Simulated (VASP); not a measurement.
Method: r2SCAN meta-GGA, VASP's PBE PAW potentials (set 64) (plane waves; VASP).

A VASP calculation is set up with these files.

### KPOINTS
```
Automatic mesh
0
Gamma
8 8 8
0 0 0
```

INCAR:
```
SYSTEM = GaSb
PREC = Accurate
ENCUT = 480
EDIFF = 1E-7
NELM = 100
ALGO = Normal
LREAL = .FALSE.
LASPH = .TRUE.
ISMEAR = 0
SIGMA = 0.05
METAGGA = R2SCAN
LMIXTAU = .TRUE.
LMAXMIX = 4
LWAVE = .FALSE.
LCHARG = .FALSE.
ISIF = 2
```

POSCAR:
```
GaSb
1
   -0.0000000000     3.0635876920     3.0635876920
    3.0635876920     0.0000000000     3.0635876920
    3.0635876920     3.0635876920    -0.0000000000
Ga Sb
1 1
Direct
  0.0000000000   0.0000000000   0.0000000000
  0.2336792659   0.2336792659   0.2663207341
```

POTCAR, in this order: Ga_d Sb (PBE.64 set). Program: vasp_std.

What VASP printed:

### OSZICAR
```
       N       E                     dE             d eps       ncg     rms          rms(c)
DAV:   1     0.444384304831E+02    0.44438E+02   -0.87518E+03  2486   0.167E+03
DAV:   2    -0.338929413449E+02   -0.78331E+02   -0.76237E+02  2765   0.304E+02
DAV:   3    -0.392973923731E+02   -0.54045E+01   -0.53794E+01  3075   0.719E+01
DAV:   4    -0.393898662516E+02   -0.92474E-01   -0.92452E-01  2872   0.107E+01
DAV:   5    -0.393921041141E+02   -0.22379E-02   -0.22378E-02  3217   0.141E+00    0.290E+00
DAV:   6    -0.375136732083E+02    0.18784E+01   -0.41598E-01  2630   0.115E+01    0.200E+00
DAV:   7    -0.376295133576E+02   -0.11584E+00   -0.39792E-01  2730   0.814E+00    0.636E-01
DAV:   8    -0.375421187697E+02    0.87395E-01   -0.24525E-01  2590   0.561E+00    0.198E-01
DAV:   9    -0.375541146212E+02   -0.11996E-01   -0.14275E-02  2765   0.118E+00    0.241E-01
DAV:  10    -0.375550290721E+02   -0.91445E-03   -0.46141E-03  2545   0.760E-01    0.524E-01
DAV:  11    -0.375588127435E+02   -0.37837E-02   -0.20548E-02  2490   0.124E+00    0.621E-02
DAV:  12    -0.375563567093E+02    0.24560E-02   -0.19979E-03  2610   0.411E-01    0.582E-02
DAV:  13    -0.375580317504E+02   -0.16750E-02   -0.47545E-04  2575   0.221E-01    0.445E-02
DAV:  14    -0.375588922544E+02   -0.86050E-03   -0.89741E-04  2495   0.252E-01    0.289E-02
DAV:  15    -0.375589173374E+02   -0.25083E-04   -0.59495E-05  3249   0.800E-02    0.105E-02
DAV:  16    -0.375589810537E+02   -0.63716E-04   -0.60749E-05  2480   0.719E-02    0.287E-03
DAV:  17    -0.375589887451E+02   -0.76914E-05   -0.46749E-06  3235   0.354E-02    0.969E-04
DAV:  18    -0.375589877946E+02    0.95046E-06   -0.95725E-07  2485   0.126E-02    0.793E-04
DAV:  19    -0.375589891295E+02   -0.13349E-05   -0.13089E-07  1765   0.480E-03    0.384E-04
DAV:  20    -0.375589886101E+02    0.51940E-06   -0.36334E-08  1255   0.313E-03    0.209E-04
DAV:  21    -0.375589887957E+02   -0.18552E-06   -0.10945E-08  1235   0.118E-03    0.199E-04
DAV:  22    -0.375589886848E+02    0.11084E-06   -0.41607E-09  1235   0.779E-04    0.152E-04
DAV:  23    -0.375589886744E+02    0.10386E-07   -0.12013E-09  1235   0.404E-04
   1 F= -.37558989E+02 E0= -.37558976E+02  d E =-.245225E-04
```

### OUTCAR
```
------------------------ aborting loop because EDIFF is reached ----------------------------------------
  FORCE on cell =-STRESS in cart. coord.  units (eV):
  Direction    XX          YY          ZZ          XY          YZ          ZX
  --------------------------------------------------------------------------------------
  Total        0.1794432      0.1794432      0.0867164      0.6977993      0.0000000      0.0000000
  in kB        4.9993871      4.9993871      2.4159660     19.4410712      0.0000000      0.0000000
  external PRESSURE =       4.1382467 kB  Pullay stress =       0.0000000 kB
  volume of cell :       57.51
      direct lattice vectors                 reciprocal lattice vectors
     0.000000000  3.063587692  3.063587692    -0.163207341  0.163207341  0.163207341
     3.063587692  0.000000000  3.063587692     0.163207341 -0.163207341  0.163207341
     3.063587692  3.063587692  0.000000000     0.163207341  0.163207341 -0.163207341
 POSITION                                       TOTAL-FORCE (eV/Angst)
 -----------------------------------------------------------------------------------
      0.00000      0.00000      0.00000        -0.000000     -0.000000     -0.824058
      1.53179      1.53179      1.43179         0.000000      0.000000      0.824058
 -----------------------------------------------------------------------------------
    total drift:                                0.000014      0.000014     -0.001057
  FREE ENERGIE OF THE ION-ELECTRON SYSTEM (eV)
  ---------------------------------------------------
  free  energy   TOTEN  =       -37.5589886744 eV

  energy  without entropy=      -37.5589641520  energy(sigma->0) =      -37.55897641
```
(Selected blocks of OUTCAR.)

The compound is GaSb in the zinc blende structure. This cell was strained or had an atom moved on purpose.
